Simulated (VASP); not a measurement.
```
CsH
1.0
    3.80770     0.00000     0.00000
    0.00000     3.80770     0.00000
    0.00000     0.00000     3.80770
Cs H
1 1
Direct
  0.00000   0.00000   0.00000
  0.50000   0.50000   0.50000
```

Computed with r2SCAN meta-GGA, VASP's PBE PAW potentials (set 64) (plane waves; VASP 6.6.1). Settings: 400 eV cut-off, 9×9×9 Γ-centred mesh, Gaussian smearing of 0.010 eV, potentials Cs_sv H.

Task: Give the direction-averaged independent-particle dielectric function (no local fields, no excitons; a broadening of 0.1 eV leaves a tail below the gap, and fine structure carries the noise of the k-mesh).

Result: 
```tsv
ħω (eV)	ε₁	ε₂
0.00	3.42	0.00
0.20	3.42	0.00
0.40	3.43	0.01
0.60	3.44	0.01
0.80	3.46	0.01
1.00	3.49	0.01
1.20	3.52	0.02
1.40	3.56	0.02
1.60	3.60	0.03
1.80	3.66	0.03
2.00	3.73	0.04
2.20	3.81	0.05
2.40	3.92	0.06
2.60	4.05	0.08
2.80	4.23	0.11
3.00	4.49	0.17
3.20	4.91	0.37
3.40	5.02	1.40
3.60	4.61	1.05
3.80	5.06	1.09
4.10	4.79	2.67
4.30	3.92	3.39
4.50	3.83	1.58
4.70	4.87	2.94
4.90	4.36	3.16
5.10	3.50	5.09
5.30	1.66	4.40
5.50	1.74	2.96
5.70	1.22	3.54
5.90	1.02	1.97
6.10	1.58	2.18
6.30	2.09	2.10
6.50	1.29	1.64
6.70	2.46	1.31
6.90	2.25	2.97
7.10	1.93	2.29
7.30	1.21	2.94
7.50	0.95	1.67
7.70	1.24	1.86
8.00	1.01	1.86
```
ε₂ is largest near 5.1 eV. The separate narrow peaks come largely from the coarse k-mesh and shouldn't be read as transitions of the crystal. The mesh also skips the zone corner R, next to which its smallest gap lies, so the absorption onset is likely somewhat too high. ε₁(0) averages 3.42, so the electronic refractive index below the gap tends to √3.42 = 1.85.

The structure comes from a computed database's CsH entry (Pm-3m, CsCl type). This is the high-pressure form; at ambient pressure CsH has the rocksalt structure. It was relaxed first.
